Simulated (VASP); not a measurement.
OSZICAR of a VASP run on BaMg$_{2}$P$_{2}$ (space group P-3m1):

**OSZICAR**
```
       N       E                     dE             d eps       ncg     rms          rms(c)
DAV:   1     0.714522063293E+02    0.71452E+02   -0.83920E+03   768   0.105E+03
DAV:   2    -0.542589928570E+02   -0.12571E+03   -0.12040E+03  1112   0.196E+02
DAV:   3    -0.636491124409E+02   -0.93901E+01   -0.93205E+01   992   0.574E+01
DAV:   4    -0.639664563418E+02   -0.31734E+00   -0.31688E+00  1232   0.101E+01
DAV:   5    -0.639695153442E+02   -0.30590E-02   -0.30585E-02   960   0.109E+00    0.711E+00
DAV:   6    -0.578801774623E+02    0.60893E+01   -0.39587E+00   928   0.954E+00    0.492E+00
DAV:   7    -0.576737013926E+02    0.20648E+00   -0.12767E+00   856   0.794E+00    0.270E+00
DAV:   8    -0.579929795262E+02   -0.31928E+00   -0.10685E+00   904   0.792E+00    0.150E+00
DAV:   9    -0.583271178305E+02   -0.33414E+00   -0.50625E-01   824   0.610E+00    0.598E-01
DAV:  10    -0.583389836319E+02   -0.11866E-01   -0.14178E-01   832   0.294E+00    0.332E-01
DAV:  11    -0.584022798273E+02   -0.63296E-01   -0.65677E-02   928   0.206E+00    0.210E-01
DAV:  12    -0.584147455180E+02   -0.12466E-01   -0.73165E-03   872   0.854E-01    0.861E-02
DAV:  13    -0.584136752017E+02    0.10703E-02   -0.23876E-03   944   0.456E-01    0.535E-02
DAV:  14    -0.584151919050E+02   -0.15167E-02   -0.63423E-04   888   0.247E-01    0.223E-02
DAV:  15    -0.584152901641E+02   -0.98259E-04   -0.10834E-04   984   0.810E-02    0.114E-02
DAV:  16    -0.584153152719E+02   -0.25108E-04   -0.19478E-05  1096   0.274E-02    0.719E-03
DAV:  17    -0.584153238127E+02   -0.85408E-05   -0.13949E-05   896   0.328E-02    0.404E-03
DAV:  18    -0.584153246411E+02   -0.82839E-06   -0.12132E-06   720   0.968E-03
   1 F= -.58415325E+02 E0= -.58415325E+02  d E =-.157653E-15  mag=     0.0000    -0.0000    -0.0000
       N       E                     dE             ncg
       N       E                     dE             ncg
       N       E                     dE             ncg
       N       E                     dE             ncg
```

Question: Which electronic solver shows in the log?

Answer: It is blocked Davidson (ALGO = Normal, or the opening steps of other solvers). The INCAR had ALGO = Normal.

Question: How was spin treated?

Answer: With non-collinear spinors: mag has three components.

Question: Can the final energy be trusted as converged?

Answer: The calculation finished and met its thresholds. It stopped with EDIFF = 1E-6, NELM = 100 (r2SCAN meta-GGA with spin-orbit coupling, plane waves, VASP's PBE PAW potentials (set 64)).

The structure comes from a computed database's BaMg2P2 entry (P-3m1); how it stands against other phases isn't given here. It was relaxed first.
